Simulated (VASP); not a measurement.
Given:

```
CELL_PARAMETERS angstrom
      0.00000     1.79531     1.79531
      1.79531     0.00000     1.79531
      1.79531     1.79531     0.00000
ATOMIC_POSITIONS crystal
  C  0.00000 0.00000 0.00000
  C  0.25000 0.25000 0.25000
```

The numbers are results of SCAN meta-GGA, VASP's PBE PAW potentials (set 64) (plane waves; VASP), not measurements. Numerical set-up: 520 eV cut-off, 13×13×13 Γ-centred mesh, Gaussian smearing of 0.050 eV, potentials C.

Task: The job: C (diamond), 2 atoms, SCAN, static run, 520 eV, 13×13×13 Γ-centred mesh. Roughly how much core time does it take on a busy server core?

Result: About 20 core-seconds (one run on a shared machine, a rough figure). It had 84 irreducible k-points, 8 bands, up to 331 plane waves and 19 electronic steps.

The compound is C in the diamond structure. This cell is one point of a volume scan, at 1.03 of the reference volume.
